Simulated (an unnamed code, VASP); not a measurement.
# SiC ((2,2) SiC nanotube) in two plane-wave programs

One calculation is typed for both programs; each brings its own data sets. How far apart do they land? Of the first pair: The structure shown is the start of the unnamed-code relaxation below; VASP solves that cell, so the two are compared at the walk's first step.

Calculated with the unnamed code; plane waves, with VASP 6.6.1 beside it; PBE.

**1. The structure**

The cell holds 8 atoms: 4 Si and 4 C. Its edges and angles: a = 10.219 Å, b = 10.219 Å, c = 3.100 Å, α = 90.0°, β = 90.0°, γ = 90.0°. Vacuum lies along a and b. The structure's axis is c.

**2. The unnamed code: relaxation, PBE**

The unnamed code runs on its default PAW (the set named soft_2) files.

The two programs are compared at the cell with which this relaxation starts, whose forces are those of its first step.

File input.yaml:

```yaml
crystal:
  lattice:
    - [10.219, 0.0, 0.0]
    - [0.0, 10.219, 0.0]
    - [0.0, 0.0, 3.1003709455]
  atoms:
    - { symbol: Si, position: [0.332713573, 0.499982786, 0.0] }
    - { symbol: C, position: [0.416348179, 0.355123398, 0.0] }
    - { symbol: C, position: [0.583617392, 0.644842174, 0.0] }
    - { symbol: Si, position: [0.667251999, 0.499982786, 0.0] }
    - { symbol: C, position: [0.355123398, 0.583617392, 0.5] }
    - { symbol: Si, position: [0.499982786, 0.667251999, 0.5] }
    - { symbol: Si, position: [0.499982786, 0.332713573, 0.5] }
    - { symbol: C, position: [0.644842174, 0.416348179, 0.5] }
kpoints:
  mp_grid: { grid: [1, 1, 26] }
scf:
  occupations: { method: fermi_dirac, width: 0.05 }
hamiltonian:
  xc: pbe
relax:
  cell: { fix: [a, b, alpha, beta, gamma] }
  max_steps: 60
```

Run with:

```bash
$ dft run input.yaml --threads 4 --pin off --max-ram 16384MiB --backend cpu --events-out ev --progress --plain --runs-dir out
```

Numbers of over 12 decimals in the logs are rounded to 6 here.

Log:

```text
Engine: dft, aarch64-unknown-linux-gnu
Pseudopotentials: kind: paw
Pseudopotential: Si, paw, valence charge 4, recommended cutoff 420 eV (normal), Si.paw
Pseudopotential: C, paw, valence charge 4, recommended cutoff 420 eV (normal), C.paw
Functional definition: PBE
  parameter kappa = 0.804
  parameter beta = 0.066725
  exchange = pbe_x(kappa = kappa, mu = beta*pi^2/3)
  correlation = pbe_c(beta = beta)
Crystal: 8 atoms, lattice volume = 323.765 Å³
Basis set: ecut = 420 eV, 6295 PW (Γ), exchange–correlation on 144×144×48 points (8 copies of the dense FFT grid, shifted against one another)
Bands: 24, of which v1, the nominal top of the filled ones, is band 16 counted from 1 (15 counted from 0)
Symmetry: 8 space group operations
Space group: P42/m (ITA 84), of the structure as read, at distance tolerance 6.9e-5 Å
k-points: 14 of 26
Non-local potential: Si, projectors of the file, l = 0: 2, l = 1: 2, l = 2: 2
Non-local potential: C, projectors of the file, l = 0: 2, l = 1: 2, l = 2: 1
PAW form: soft (Blöchl's): semilocal exchange-correlation on the pseudo side does not see the compensation charge
PAW one-centre angular grid: Si, 110 points (default); XC on 64 Gauss nodes
PAW one-centre angular grid: C, 110 points (default); XC on 64 Gauss nodes
Initial density: superposition of atomic densities (neutral atoms: chi_scale 0, normalization atom), corrected by the library's trained network
Initial wavefunctions: pseudopotential atomic-orbital guess
Functional: x = pbe(κ = 0.804, μ = 0.219515), c = pbe(β = 0.066725)
SCF iter   1: F=—  HF=-3539.682852 eV  |F-HF|=—  |Δ(HF+E_count)|=         —  Δρ=4.37e-3  dr2=5.11e-2  ethr=1.77e-3  ⟨swp⟩=9.3  Hψ=2383  notcnv=0  defer=1
preconditioner: auto → Resta (q_TF=auto, 1.855 Å⁻¹)  ε∞=2.5  [insulator: Δε(μ)=0.664 eV  Ē_g=9.647 eV  σ=0.050 eV  W_gap=1.00  n_scr=28 (ndim 8)  ℏωp=11.7 eV  f_vac=0.564  D(μ)=0.01/eV (n_scr^D=0)  ε∞_Penn≈2.5  vacuum switching on, ρ_ref=6.7e-3 e/Å³]
SCF iter   2: F=—  HF=-3539.679365 eV  |F-HF|=—  |Δ(HF+E_count)|=   3.49e-3  Δρ=2.17e-3  dr2=8.94e-3  ethr=1.60e-4  ⟨swp⟩=2.9  Hψ=739  notcnv=0  defer=28
SCF iter   3: F=—  HF=-3539.681101 eV  |F-HF|=—  |Δ(HF+E_count)|=   1.74e-3  Δρ=6.20e-4  dr2=1.39e-3  ethr=2.79e-5  ⟨swp⟩=2.9  Hψ=590  notcnv=0  defer=28
SCF iter   4: F=—  HF=-3539.681179 eV  |F-HF|=—  |Δ(HF+E_count)|=   7.89e-5  Δρ=1.48e-4  dr2=7.70e-5  ethr=4.35e-6  ⟨swp⟩=2.5  Hψ=541  notcnv=0  defer=28
SCF iter   5: F=—  HF=-3539.681400 eV  |F-HF|=—  |Δ(HF+E_count)|=   2.21e-4  Δρ=4.18e-5  dr2=4.87e-6  ethr=2.41e-7  ⟨swp⟩=2.3  Hψ=513  notcnv=0  defer=28
SCF iter   6: F=—  HF=-3539.681406 eV  |F-HF|=—  |Δ(HF+E_count)|=   5.60e-6  Δρ=6.02e-6  dr2=1.39e-7  ethr=1.52e-8  ⟨swp⟩=2.3  Hψ=544  notcnv=0  defer=28
SCF iter   7: F=-3539.681406 eV  HF=-3539.681406 eV  |F-HF|=2.56e-9  |Δ(HF+E_count)|=   1.74e-7  Δρ=1.10e-6  dr2=3.76e-9  ethr=3.13e-10  ⟨swp⟩=5.0  Hψ=1240  notcnv=0
SCF 1 converged in 7 iterations: F = -3539.681406 eV  dr2 = 3.76e-9
  greatest PAW one-centre occupation: 0.663 electrons in one spin orbital (limit 2), on the C atom at site 7 (counted from 0), in its partial waves of l = 0
relax step   1: F+E_penalty+E_count = -3539.68140590 eV  Δ(F+E_penalty+E_count) = +0.000e0 eV  max|allowed force component| = 3.227e0 eV/Å  Δτ_max = 0.0000 Å  P = +4.433 GPa  Ω = 323.765 Å³  fix = [a, b, alpha, beta, gamma]  reactions: a +4.225, b +4.225 GPa  (7 SCF iters, dr2 threshold 1.00e-7 eV, accepted)
[...]
relax step  13: F+E_penalty+E_count = -3541.00835403 eV  Δ(F+E_penalty+E_count) = -5.294e-4 eV  max|allowed force component| = 2.432e-2 eV/Å  Δτ_max = 0.0612 Å  P = -0.043 GPa  Ω = 329.974 Å³  energy of the carried Pulay correction = -2.641e-3 eV  fix = [a, b, alpha, beta, gamma]  reactions: a -0.055, b -0.055 GPa  (9 SCF iters, accepted)
[...]
relax step  14: F+E_penalty+E_count = -3541.00848899 eV  Δ(F+E_penalty+E_count) = -1.350e-4 eV  max|allowed force component| = 1.120e-2 eV/Å  Δτ_max = 0.0178 Å  P = -0.026 GPa  Ω = 329.994 Å³  energy of the carried Pulay correction = -2.649e-3 eV  fix = [a, b, alpha, beta, gamma]  reactions: a -0.029, b -0.029 GPa  (7 SCF iters, dr2 threshold 3.70e-8 eV, accepted)
[...]
relax step  15: F+E_penalty+E_count = -3541.00854809 eV  Δ(F+E_penalty+E_count) = -5.910e-5 eV  max|allowed force component| = 1.729e-3 eV/Å  Δτ_max = 0.0133 Å  P = +0.003 GPa  Ω = 329.966 Å³  energy of the carried Pulay correction = -2.637e-3 eV  fix = [a, b, alpha, beta, gamma]  reactions: a -0.002, b -0.002 GPa  (7 SCF iters, dr2 threshold 7.84e-9 eV, accepted)
[...]
relax step  16: F+E_penalty+E_count = -3541.01190160 eV  Δ(F+E_penalty+E_count) = -3.354e-3 eV  max|allowed force component| = 2.118e-3 eV/Å  Δτ_max = 0.0000 Å  P = +0.023 GPa  Ω = 329.966 Å³  fix = [a, b, alpha, beta, gamma]  reactions: a +0.014, b +0.014 GPa  stress off target by 4.28e-2 GPa on what of the cell is left free  SCF on the basis re-selected at this cell (its energy is not comparable with the rows above)  (5 SCF iters)
basis re-selected at this cell: Δ(F+E_penalty+E_count) = -3.354e-3 eV, ΔP = +0.020 GPa vs the last step (what re-selecting the basis moved, of the pressure what is left beyond the Pulay correction that the steps carried, after the strain that the cell walked since its last selection, with what the two solves' SCF thresholds leave and, on support functions, any second-order correction that the steps lacked; it is no m [...]
SCF converged after 5 iterations
Free energy (F): -3541.011902 eV
Harris-Foulkes:  -3541.011902 eV  (|F-HF|=1.16e-10)
Internal energy: -3541.011901 eV  (E = F + TS)
E sigma→0 (E₀):  -3541.011902 eV
Entropy (-TS):   -0.000000 eV (-0.000 meV/atom)
Fermi energy:    -0.765592 eV
--- Per-component energies (eV) ---
  E_band       = -233.387896
  E_kinetic    = 526.536019
  E_local      = -4075.140232  (includes V_loc(G=0)·N_el)
  E_nonlocal   = 208.886599
  E_hartree    = 1784.183456
  E_xc         = -414.392231
  E_vxc        = -426.728716  (∫ρ·V_xc dr)
  E_paw        = -2447.003816  (= ΣΔE_a)
  E_vpaw       = -35.308570  (= ΣTr[D̂ρ^β])
  E_aug_tail   = 0.000055  (compensation charges beyond the density's cutoff)
  E_ewald      = 875.918248
  E_smearing   = -0.000000  (= −TS)
  E_closure    = -0.000000  (closes the sum)
  Σ components = -3541.011902   (vs F -3541.011902, Δ=0.00e0)
--- Forces (eV/Å), atoms counted from 1 ---
  atom   1  Si     0.00124065    -0.00211816    -0.00000000
  atom   2  C     -0.00178317     0.00003337     0.00000000
  atom   3  C      0.00178317    -0.00003337    -0.00000000
  atom   4  Si    -0.00124065     0.00211816     0.00000000
  atom   5  C      0.00003337     0.00178317    -0.00000000
  atom   6  Si    -0.00211816    -0.00124065     0.00000000
  atom   7  Si     0.00211816     0.00124065    -0.00000000
  atom   8  C     -0.00003337    -0.00178317     0.00000000
  max |Σ_I F_I| component: 4.81e-19 eV/Å
--- Stress (GPa, compression-positive) ---
        0.013516       0.000000      -0.000000
       -0.000000       0.013516      -0.000000
       -0.000000      -0.000000       0.042777
  P = ⅓ Tr σ = 0.0233 GPa (0.233 kbar)
--- Relaxed structure (15 steps of the walk, 14 accepted, 1 SCFs on fresh bases) ---
  F+E_penalty+E_count = -3541.01190160 eV   max|allowed force component| = 2.118e-3 eV/Å   (the final SCF, on the basis selected at the relaxed cell)
  cell:  # Å, volume = 329.9659 Å³
    - [10.219, 0, 0]
    - [0, 10.219, 0]
    - [0, 0, 3.159747]
  atoms:
    - { symbol: Si, position: [0.347180, 0.460975, 0] }
    - { symbol: C, position: [0.456784, 0.321536, 0] }
    - { symbol: C, position: [0.543181, 0.678430, 0] }
    - { symbol: Si, position: [0.652786, 0.538990, 0] }
    - { symbol: C, position: [0.321536, 0.543181, 0.500000] }
    - { symbol: Si, position: [0.460975, 0.652786, 0.500000] }
    - { symbol: Si, position: [0.538990, 0.347180, 0.500000] }
    - { symbol: C, position: [0.678430, 0.456784, 0.500000] }
```

Elapsed: 33 s, on 4 threads of Arm Neoverse V1, shared host; peak memory 0.65 GiB.

In the SCF lines HF is the Harris–Foulkes energy and dr2 the Hartree energy of the density residual, in eV; the loop may stop once dr2 is under the threshold and the program's other checks hold. Hψ counts applications of the Hamiltonian.

**3. VASP: single point, PBE, start cell, pair 1**

The same cell, functional, mesh and smearing now go to VASP, with its own data sets.

Lines of VASP's logs that name or quote its potential files are left out.

File INCAR:

```
SYSTEM = SiC
PREC = Accurate
ENCUT = 520
EDIFF = 1E-06
NELM = 120
ISMEAR = -1
SIGMA = 0.05
LREAL = .FALSE.
ALGO = Normal
GGA = PE
NBANDS = 24
LORBIT = 11
LWAVE = .FALSE.
LCHARG = .FALSE.
ISIF = 2
LASPH = .TRUE.
GGA_COMPAT = .FALSE.
EFERMI = MIDGAP
KPAR = 2
```

File POSCAR:

```
SiC
1.0
   10.2190000000      0.0000000000      0.0000000000
    0.0000000000     10.2190000000      0.0000000000
    0.0000000000      0.0000000000      3.1003710000
Si C
4 4
Direct
    0.3327135728      0.4999827772      0.0000000000
    0.6672519816      0.4999827772      0.0000000000
    0.4999827772      0.6672519816      0.5000000000
    0.4999827772      0.3327135728      0.5000000000
    0.4163481750      0.3551233976      0.0000000000
    0.5836173794      0.6448421568      0.0000000000
    0.3551233976      0.5836173794      0.5000000000
    0.6448421568      0.4163481750      0.5000000000
```

File KPOINTS:

```
Automatic mesh
0
Gamma
1 1 26
0 0 0
```

PAW data sets: Si and C (PBE family, release 64).

Run with:

```bash
$ mpirun -np 2 vasp_std
```

Log:

```text
[banner, memory and clock lines left out]
running    2 mpi-ranks, on    1 nodes
 distrk:  each k-point on    1 cores,    2 groups
 distr:  one band on    1 cores,    1 groups

 POSCAR found type information on POSCAR SiC
 POSCAR found :  2 types and       8 ions
 LDA part: xc-table for (Slater+PW92), standard interpolation
 POSCAR, INCAR and KPOINTS ok, starting setup
 FFT: planning ... GRIDC
 FFT: planning ... GRID_SOFT
 FFT: planning ... GRID
 WAVECAR not read
 entering main loop
       N       E                     dE             d eps       ncg     rms          rms(c)
DAV:   1     0.211883179537E+03    0.21188E+03   -0.11280E+04   672   0.996E+02
DAV:   2    -0.296155252797E+02   -0.24150E+03   -0.22834E+03  1008   0.207E+02
DAV:   3    -0.639837791215E+02   -0.34368E+02   -0.33839E+02   928   0.825E+01
DAV:   4    -0.654134872214E+02   -0.14297E+01   -0.14269E+01   848   0.205E+01
DAV:   5    -0.654704626199E+02   -0.56975E-01   -0.56959E-01  1016   0.379E+00    0.211E+01
DAV:   6    -0.519234408036E+02    0.13547E+02   -0.35409E+01   816   0.269E+01    0.867E+00
DAV:   7    -0.515065555903E+02    0.41689E+00   -0.31110E+00   968   0.807E+00    0.397E+00
DAV:   8    -0.513224637394E+02    0.18409E+00   -0.34553E-01  1000   0.289E+00    0.148E+00
DAV:   9    -0.512567651500E+02    0.65699E-01   -0.84699E-02   952   0.137E+00    0.399E-01
DAV:  10    -0.512549542087E+02    0.18109E-02   -0.11709E-02   840   0.593E-01    0.177E-01
DAV:  11    -0.512549415527E+02    0.12656E-04   -0.10467E-02   904   0.400E-01    0.135E-01
DAV:  12    -0.512582499283E+02   -0.33084E-02   -0.43171E-03   768   0.294E-01    0.694E-02
DAV:  13    -0.512593753840E+02   -0.11255E-02   -0.66002E-04   824   0.137E-01    0.397E-02
DAV:  14    -0.512607661105E+02   -0.13907E-02   -0.43431E-04   848   0.934E-02    0.278E-02
DAV:  15    -0.512625050109E+02   -0.17389E-02   -0.39055E-04   768   0.630E-02    0.110E-02
DAV:  16    -0.512628355887E+02   -0.33058E-03   -0.47655E-05   880   0.260E-02    0.592E-03
DAV:  17    -0.512628513257E+02   -0.15737E-04   -0.53209E-06   736   0.972E-03    0.275E-03
DAV:  18    -0.512628520760E+02   -0.75026E-06   -0.77980E-07   608   0.451E-03
   1 F= -.51262852E+02 E0= -.51262503E+02  d E =-.697952E-03
```

Hardware: 2 MPI ranks of Intel Xeon Platinum 8375C at 2.90GHz (Ice Lake), shared host.

(Part 1 of 2 ends here.)

[Lines on the potential files, build, host, timing and source positions are cut from VASP's logs without a mark.]

[Logs are printed without paths, hosts, clocks, repeated set-up lines and the standing remarks that a program may print on its own settings, such as how far it seeks lower states.]

[Hosts, paths, dates, database ids (printed as entryN), source tags and the programs' standing remarks are cut or masked in the printed files.]

[VASP runs that did not converge can be left out without a line of their own.]
